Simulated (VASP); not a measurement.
OSZICAR of a VASP run on NbC (rock salt):

File OSZICAR:
```
       N       E                     dE             d eps       ncg     rms          rms(c)
DAV:   1     0.148731191832E+03    0.14873E+03   -0.92438E+03  3488   0.142E+03
DAV:   2    -0.140892804990E+02   -0.16282E+03   -0.15567E+03  4028   0.492E+02
DAV:   3    -0.228448462664E+02   -0.87556E+01   -0.84923E+01  4996   0.936E+01
DAV:   4    -0.233970835372E+02   -0.55224E+00   -0.54844E+00  5468   0.233E+01
DAV:   5    -0.234199545856E+02   -0.22871E-01   -0.22842E-01  5164   0.377E+00    0.128E+01
DAV:   6    -0.198508277820E+02    0.35691E+01   -0.18992E+01  5400   0.381E+01    0.385E+00
DAV:   7    -0.197304426943E+02    0.12039E+00   -0.78423E-01  4976   0.930E+00    0.224E+00
DAV:   8    -0.197298243214E+02    0.61837E-03   -0.11219E-01  5140   0.385E+00    0.620E-01
DAV:   9    -0.197279504622E+02    0.18739E-02   -0.17691E-02  4676   0.115E+00    0.302E-01
DAV:  10    -0.197283541899E+02   -0.40373E-03   -0.15138E-03  5656   0.474E-01    0.911E-02
DAV:  11    -0.197282738930E+02    0.80297E-04   -0.37482E-04  4456   0.145E-01    0.222E-02
DAV:  12    -0.197282791682E+02   -0.52752E-05   -0.31260E-05  5272   0.889E-02    0.971E-03
DAV:  13    -0.197282768330E+02    0.23352E-05   -0.14439E-06  5740   0.141E-02    0.516E-03
DAV:  14    -0.197282771708E+02   -0.33779E-06   -0.32342E-07  3864   0.110E-02    0.253E-03
DAV:  15    -0.197282767299E+02    0.44090E-06   -0.52713E-08  2380   0.363E-03    0.110E-03
DAV:  16    -0.197282766908E+02    0.39082E-07   -0.19538E-08  2300   0.189E-03
   1 F= -.19728277E+02 E0= -.19728277E+02  d E =0.000000E+00
```

**Question.** Which electronic solver shows in the log?

**Answer.** It is blocked Davidson (ALGO = Normal, or the opening steps of other solvers). The INCAR had ALGO = Normal.

**Question.** Can the final energy be trusted as converged?

**Answer.** The calculation finished and met its thresholds. It stopped with EDIFF = 1E-7, NELM = 100 (revPBE GGA, plane waves, VASP's PBE PAW potentials (set 64)).

The compound is NbC in the rock salt structure. It was relaxed first. The electron count is odd and the run is not spin-polarised, which forces a metal.
